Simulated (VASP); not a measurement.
Given:

```
CELL_PARAMETERS angstrom
      0.00000     2.79575     2.79575
      2.79575     0.00000     2.79575
      2.79575     2.79575     0.00000
ATOMIC_POSITIONS crystal
  Na 0.00000 0.00000 0.00000
  Cl 0.50000 0.50000 0.50000
```

Calculation: MS2 meta-GGA, VASP's PBE PAW potentials (set 64) (plane waves; VASP 6.6.1). Numerical set-up: 520 eV cut-off, 9×9×9 Γ-centred mesh, tetrahedra with Blöchl corrections, potentials Na_pv Cl.

The job: NaCl (rock salt), 2 atoms, MS2, static run, 520 eV, 9×9×9 Γ-centred mesh, then the bands along Γ–X–U, K–Γ–L–W–X with 10 k-points per segment. Roughly how much core time does it take on a busy server core?

About 2 core-minutes (one run on a shared machine, a rough figure). It had 35 irreducible k-points on the mesh besides those of the band path, 11 bands, up to 1243 plane waves and 20 electronic steps.

The compound is NaCl in the rock salt structure. It was relaxed first.
